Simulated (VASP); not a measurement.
A run of VASP 6.6.1:

File INCAR:

```
PREC = Accurate ; ENCUT = 520
EDIFF = 1E-6 ; ISMEAR = 0
SIGMA = 0.02 ; LREAL = False
LASPH = True ; NELM = 100
ALGO = Normal ; ISIF = 2
LWAVE = False ; LCHARG = False
LDIPOL = True ; IDIPOL = 3
DIPOL = 0.5 0.5 0.500 ; GGA = PE
IVDW = 12 ; NBANDS = 19
```

File KPOINTS:

```
Automatic mesh
0
Gamma
  9 9 1
```

The input POSCAR:

```
LaSeBr
1.0
    4.2160709319      0.0000000000      0.0000000000
   -2.1080354660      3.6512245312      0.0000000000
    0.0000000000      0.0000000000     32.0000000000
La Se Br
1 1 1
Direct
    0.0000000000      0.0000000000      0.5048297216
    0.3333333333      0.6666666667      0.5536466478
    0.3333333333      0.6666666667      0.4415236306
```

Potentials or basis: VASP PAW PBE potentials, release 64 (La, Se, Br).

The run is started by

```sh
$ cat potpaw_PBE.64/La/POTCAR potpaw_PBE.64/Se/POTCAR potpaw_PBE.64/Br/POTCAR > POTCAR
$ mpirun -np 1 vasp_std > vasp.out
```

Hardware: 1 thread of Intel(R) Xeon(R) 6975P-C (Granite Rapids) (shared host).

Task: How long does it take, and how much memory?

Result: Run time: 110 s on 1 thread of Intel(R) Xeon(R) 6975P-C (Granite Rapids), with other jobs on the host, peak memory 0.64 GiB. Counts: scf iterations 24, k points 12.
